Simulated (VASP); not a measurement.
Computed with PBE GGA, VASP's PBE PAW potentials (set 64) (plane waves; VASP).

Input for VASP

KPOINTS:
```
Automatic mesh
0
Gamma
3 3 3
0 0 0
```

**INCAR**
```
SYSTEM = C
PREC = Accurate
ENCUT = 520
EDIFF = 1E-7
NELM = 100
ALGO = Normal
LREAL = .FALSE.
LASPH = .TRUE.
ISMEAR = 0
SIGMA = 0.05
GGA = PE
LWAVE = .FALSE.
LCHARG = .FALSE.
IBRION = 6
NFREE = 2
POTIM = 0.015
NSW = 1
ISIF = 2
LPHON_DISPERSION = .TRUE.
```

### POSCAR
```
C
1
    0.0000000000     5.4652928799     5.4652928799
    5.4652928799     0.0000000000     5.4652928799
    5.4652928799     5.4652928799     0.0000000000
C
54
Direct
  0.0000000000   0.0000000000   0.0000000000
  0.0000000000   0.0000000000   0.3333333333
  0.0000000000   0.0000000000   0.6666666667
  0.0000000000   0.3333333333   0.0000000000
  0.0000000000   0.3333333333   0.3333333333
  0.0000000000   0.3333333333   0.6666666667
  0.0000000000   0.6666666667   0.0000000000
  0.0000000000   0.6666666667   0.3333333333
  0.0000000000   0.6666666667   0.6666666667
  0.3333333333   0.0000000000   0.0000000000
  0.3333333333   0.0000000000   0.3333333333
  0.3333333333   0.0000000000   0.6666666667
  0.3333333333   0.3333333333   0.0000000000
  0.3333333333   0.3333333333   0.3333333333
  0.3333333333   0.3333333333   0.6666666667
  0.3333333333   0.6666666667   0.0000000000
  0.3333333333   0.6666666667   0.3333333333
  0.3333333333   0.6666666667   0.6666666667
  0.6666666667   0.0000000000   0.0000000000
  0.6666666667   0.0000000000   0.3333333333
  0.6666666667   0.0000000000   0.6666666667
  0.6666666667   0.3333333333   0.0000000000
  0.6666666667   0.3333333333   0.3333333333
  0.6666666667   0.3333333333   0.6666666667
  0.6666666667   0.6666666667   0.0000000000
  0.6666666667   0.6666666667   0.3333333333
  0.6666666667   0.6666666667   0.6666666667
  0.0833333333   0.0833333333   0.0833333333
  0.0833333333   0.0833333333   0.4166666667
  0.0833333333   0.0833333333   0.7500000000
  0.0833333333   0.4166666667   0.0833333333
  0.0833333333   0.4166666667   0.4166666667
  0.0833333333   0.4166666667   0.7500000000
  0.0833333333   0.7500000000   0.0833333333
  0.0833333333   0.7500000000   0.4166666667
  0.0833333333   0.7500000000   0.7500000000
  0.4166666667   0.0833333333   0.0833333333
  0.4166666667   0.0833333333   0.4166666667
  0.4166666667   0.0833333333   0.7500000000
  0.4166666667   0.4166666667   0.0833333333
  0.4166666667   0.4166666667   0.4166666667
  0.4166666667   0.4166666667   0.7500000000
  0.4166666667   0.7500000000   0.0833333333
  0.4166666667   0.7500000000   0.4166666667
  0.4166666667   0.7500000000   0.7500000000
  0.7500000000   0.0833333333   0.0833333333
  0.7500000000   0.0833333333   0.4166666667
  0.7500000000   0.0833333333   0.7500000000
  0.7500000000   0.4166666667   0.0833333333
  0.7500000000   0.4166666667   0.4166666667
  0.7500000000   0.4166666667   0.7500000000
  0.7500000000   0.7500000000   0.0833333333
  0.7500000000   0.7500000000   0.4166666667
  0.7500000000   0.7500000000   0.7500000000
```

**QPOINTS**
```
k-points along high-symmetry lines
13
Line-mode
Cartesian
  0.000000   0.000000   0.000000 ! GAMMA
  0.000000   0.274459   0.000000 ! X

  0.000000   0.274459   0.000000 ! X
  0.068615   0.274459   0.068615 ! U

  0.205844   0.205844   0.000000 ! K
  0.000000   0.000000   0.000000 ! GAMMA

  0.000000   0.000000   0.000000 ! GAMMA
  0.137230   0.137230   0.137230 ! L

  0.137230   0.137230   0.137230 ! L
  0.137230   0.274459   0.000000 ! W

  0.137230   0.274459   0.000000 ! W
  0.000000   0.274459   0.000000 ! X
```

POTCAR, in this order: C (PBE.64 set). Program: vasp_std.

Output of the run:

File OSZICAR:
```
       N       E                     dE             d eps       ncg     rms          rms(c)
DAV:   1     0.716332797389E+03    0.71633E+03   -0.11514E+05  1088   0.155E+03
DAV:   2    -0.445349018015E+03   -0.11617E+04   -0.11202E+04  1360   0.290E+02
DAV:   3    -0.502363456277E+03   -0.57014E+02   -0.56579E+02  1296   0.629E+01
DAV:   4    -0.503712914702E+03   -0.13495E+01   -0.13437E+01  1368   0.968E+00
DAV:   5    -0.503748745576E+03   -0.35831E-01   -0.35781E-01  1296   0.154E+00    0.266E+01
DAV:   6    -0.493179677754E+03    0.10569E+02   -0.76112E+00  1232   0.690E+00    0.159E+01
DAV:   7    -0.489632270411E+03    0.35474E+01   -0.92815E+00  1216   0.778E+00    0.326E+00
DAV:   8    -0.489662783484E+03   -0.30513E-01   -0.22004E-01  1312   0.119E+00    0.179E-01
DAV:   9    -0.489664040532E+03   -0.12570E-02   -0.39489E-03  1376   0.181E-01    0.781E-02
DAV:  10    -0.489664552504E+03   -0.51197E-03   -0.41486E-04  1256   0.675E-02    0.202E-02
DAV:  11    -0.489664548129E+03    0.43755E-05   -0.26990E-05  1328   0.155E-02    0.281E-03
DAV:  12    -0.489664549349E+03   -0.12205E-05   -0.54770E-07  1264   0.238E-03    0.133E-03
DAV:  13    -0.489664549300E+03    0.49484E-07   -0.78665E-08   848   0.798E-04
   1 F= -.48966455E+03 E0= -.48966455E+03  d E =-.287610E-17
 Found     1 degrees of freedom:
       N       E                     dE             d eps       ncg     rms          rms(c)
DAV:   1    -0.489659618336E+03    0.49310E-02   -0.50477E-01  2344   0.215E+00    0.122E-01
DAV:   2    -0.489660221545E+03   -0.60321E-03   -0.76889E-03  2704   0.241E-01    0.795E-02
DAV:   3    -0.489660145698E+03    0.75847E-04   -0.32173E-04  2600   0.579E-02    0.362E-02
DAV:   4    -0.489660143529E+03    0.21689E-05   -0.84783E-05  2664   0.261E-02    0.138E-02
DAV:   5    -0.489660143624E+03   -0.94176E-07   -0.62074E-06  2632   0.767E-03    0.491E-03
DAV:   6    -0.489660143506E+03    0.11780E-06   -0.16343E-06  2704   0.403E-03    0.153E-03
DAV:   7    -0.489660143519E+03   -0.12857E-07   -0.20398E-07  1816   0.128E-03
   2 F= -.48966014E+03 E0= -.48966014E+03  d E =-.354052E-16
       N       E                     dE             d eps       ncg     rms          rms(c)
DAV:   1    -0.489658652850E+03    0.14907E-02   -0.16465E+00  2224   0.369E+00    0.243E-01
DAV:   2    -0.489660421086E+03   -0.17682E-02   -0.25075E-02  2704   0.431E-01    0.155E-01
DAV:   3    -0.489660137780E+03    0.28331E-03   -0.14541E-03  2616   0.122E-01    0.576E-02
DAV:   4    -0.489660143450E+03   -0.56698E-05   -0.31290E-04  2624   0.480E-02    0.282E-02
DAV:   5    -0.489660144234E+03   -0.78387E-06   -0.28054E-05  2664   0.153E-02    0.878E-03
DAV:   6    -0.489660143423E+03    0.81076E-06   -0.64701E-06  2664   0.789E-03    0.352E-03
DAV:   7    -0.489660143529E+03   -0.10570E-06   -0.70810E-07  2528   0.221E-03    0.918E-04
DAV:   8    -0.489660143528E+03    0.50386E-09   -0.38991E-08  1568   0.652E-04
   3 F= -.48966014E+03 E0= -.48966014E+03  d E =-.320175E-16
```

File OUTCAR:
```
------------------------ aborting loop because EDIFF is reached ----------------------------------------
  FORCE on cell =-STRESS in cart. coord.  units (eV):
  Direction    XX          YY          ZZ          XY          YZ          ZX
  --------------------------------------------------------------------------------------
  Total      -46.3140313    -46.3093958    -46.3093958      0.0000000      0.0012326      0.0000000
  in kB     -227.2756197   -227.2528720   -227.2528720      0.0000000      0.0060486      0.0000000
  external PRESSURE =    -227.2604545 kB  Pullay stress =       0.0000000 kB
  volume of cell :      326.49
      direct lattice vectors                 reciprocal lattice vectors
     0.000000000  5.465292880  5.465292880    -0.091486405  0.091486405  0.091486405
     5.465292880  0.000000000  5.465292880     0.091486405 -0.091486405  0.091486405
     5.465292880  5.465292880  0.000000000     0.091486405  0.091486405 -0.091486405
 POSITION                                       TOTAL-FORCE (eV/Angst)
 -----------------------------------------------------------------------------------
     -0.01500      0.00000      0.00000         0.587815     -0.000000     -0.000000
      1.82176      1.82176      0.00000        -0.020921     -0.022200     -0.008898
      3.64353      3.64353      0.00000        -0.021329     -0.022726      0.008987
      1.82176      0.00000      1.82176        -0.020921     -0.008898     -0.022200
      3.64353      1.82176      1.82176        -0.000903     -0.000731     -0.000731
      5.46529      3.64353      1.82176         0.021886      0.009085     -0.009085
      3.64353      0.00000      3.64353        -0.021329      0.008987     -0.022726
      5.46529      1.82176      3.64353         0.021886     -0.009085      0.009085
      7.28706      3.64353      3.64353        -0.000892     -0.000730     -0.000730
      0.00000      1.82176      1.82176         0.021656      0.008774      0.008774
      1.82176      3.64353      1.82176        -0.000884     -0.000719      0.000719
      3.64353      5.46529      1.82176        -0.021329     -0.008987      0.022726
      1.82176      1.82176      3.64353        -0.000884      0.000719     -0.000719
      3.64353      3.64353      3.64353        -0.000903      0.000731      0.000731
      5.46529      5.46529      3.64353        -0.000987     -0.000003      0.000002
      3.64353      1.82176      5.46529        -0.021329      0.022726     -0.008987
      5.46529      3.64353      5.46529        -0.000987      0.000002     -0.000003
      7.28706      5.46529      5.46529        -0.001579     -0.000000     -0.000000
      0.00000      3.64353      3.64353         0.021656     -0.008774     -0.008774
      1.82176      5.46529      3.64353        -0.020921      0.008898      0.022200
      3.64353      7.28706      3.64353        -0.000909     -0.000728      0.000728
      1.82176      3.64353      5.46529        -0.020921      0.022200      0.008898
      3.64353      5.46529      5.46529        -0.001561     -0.000000     -0.000000
      5.46529      7.28706      5.46529        -0.000987     -0.000002      0.000003
      3.64353      3.64353      7.28706        -0.000909      0.000728     -0.000728
      5.46529      5.46529      7.28706        -0.000987      0.000003     -0.000002
      7.28706      7.28706      7.28706        -0.000892      0.000730      0.000730
      0.91088      0.91088      0.91088        -0.120656     -0.017117     -0.017117
      2.73265      2.73265      0.91088        -0.001846     -0.001928     -0.000006
      4.55441      4.55441      0.91088        -0.124772     -0.020758      0.020758
      2.73265      0.91088      2.73265        -0.001846     -0.000006     -0.001928
      4.55441      2.73265      2.73265        -0.009646     -0.000000     -0.000000
      6.37618      4.55441      2.73265         0.002414      0.000589      0.001317
      4.55441      0.91088      4.55441        -0.124772      0.020758     -0.020758
      6.37618      2.73265      4.55441         0.002414      0.001317      0.000589
      8.19794      4.55441      4.55441         0.000579      0.001321      0.001321
      0.91088      2.73265      2.73265        -0.009475     -0.000000     -0.000000
      2.73265      4.55441      2.73265        -0.001846      0.000006      0.001928
      4.55441      6.37618      2.73265         0.002471      0.000579     -0.001345
      2.73265      2.73265      4.55441        -0.001846      0.001928      0.000006
      4.55441      4.55441      4.55441         0.000727      0.000272      0.000272
      6.37618      6.37618      4.55441         0.000731      0.000276     -0.000276
      4.55441      2.73265      6.37618         0.002471     -0.001345      0.000579
      6.37618      4.55441      6.37618         0.000731     -0.000276      0.000276
      8.19794      6.37618      6.37618         0.000579     -0.001321     -0.001321
      0.91088      4.55441      4.55441        -0.120656      0.017117      0.017117
      2.73265      6.37618      4.55441         0.000640      0.001346     -0.001346
      4.55441      8.19794      4.55441         0.002471      0.001345     -0.000579
      2.73265      4.55441      6.37618         0.000640     -0.001346      0.001346
      4.55441      6.37618      6.37618         0.000727     -0.000272     -0.000272
      6.37618      8.19794      6.37618         0.002414     -0.001317     -0.000589
      4.55441      4.55441      8.19794         0.002471     -0.000579      0.001345
      6.37618      6.37618      8.19794         0.002414     -0.000589     -0.001317
      8.19794      8.19794      8.19794         0.000834     -0.000000     -0.000000
 -----------------------------------------------------------------------------------
    total drift:                                0.000043     -0.000000     -0.000000
  FREE ENERGIE OF THE ION-ELECTRON SYSTEM (eV)
  ---------------------------------------------------
  free  energy   TOTEN  =      -489.6601435282 eV

  energy  without entropy=     -489.6601435282  energy(sigma->0) =     -489.66014353
```
(Selected blocks of OUTCAR.)

The cell is a 3×3×3 supercell of C (diamond), stretched on purpose to 1.06 times the equilibrium volume, hence the large negative pressure. It is one point of a series of phonons against volume.
